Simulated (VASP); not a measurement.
A run of VASP 6.6.1 is set up as follows.

Contents of INCAR:

```
SYSTEM = Na2Al2O
  PREC = Accurate
  ENCUT = 520
  EDIFF = 1E-6
  ISMEAR = 0
  SIGMA = 0.1
  LREAL = .FALSE.
  LASPH = .TRUE.
  NELM = 150
  ALGO = Normal
  ISIF = 2
  LWAVE = .FALSE.
  LCHARG = .TRUE.
  ISPIN = 2
  MAGMOM = 0 0 0 0 1
  LORBIT = 11
  GGA = PE
  LELF = .TRUE.
  LVHAR = .TRUE.
  NBANDS = 25
```

Contents of KPOINTS:

```
regular mesh
0
G
  6 6 6
  0 0 0
```

POSCAR

```
Na2Al2O
1.0
   -1.8957647300      1.8957647300      4.5754706100
    1.8957647300     -1.8957647300      4.5754706100
    1.8957647300      1.8957647300     -4.5754706100
Na Al O
2 2 1
Direct
    0.6250064400      0.6250064400      0.0000000000
    0.3749935600      0.3749935600      0.0000000000
    0.2500000000      0.7500000000      0.5000000000
    0.7500000000      0.2500000000      0.5000000000
    0.0000000000      0.0000000000      0.0000000000
```

Potentials or basis: VASP PAW PBE potentials, release 64 (Na_pv, Al, O).

Run with:

```bash
$ cat potpaw_PBE.64/Na_pv/POTCAR potpaw_PBE.64/Al/POTCAR potpaw_PBE.64/O/POTCAR > POTCAR
$ mpirun -np 1 vasp_std > vasp.out
```

Q: Estimate the pressure.

A: 47.2 GPa.

Q: Predict the largest force.

A: 6.707 eV/Å.

Q: Estimate the band gap on the k mesh.

A: None (metal or under the smearing width).

Stress tensor (GPa, compression positive):
```
46.03  0.00  0.00
 0.00 46.03  0.00
 0.00  0.00 49.49
```

Caveat: the k mesh is coarse (spacing up to 0.39 Å⁻¹), so the values aren't converged; the pressure on the cell as given is tens of GPa; forces of over 1 eV/Å show positions far from the minimum, so gaps and moduli don't describe the material at rest.

Time and hardware: the PBE single point behind this (5 atoms in its input) needed 1.9 min on one MPI rank of Intel Xeon Platinum 8259CL (Skylake/Cascade Lake). The host was shared with other jobs, which can slow a run.
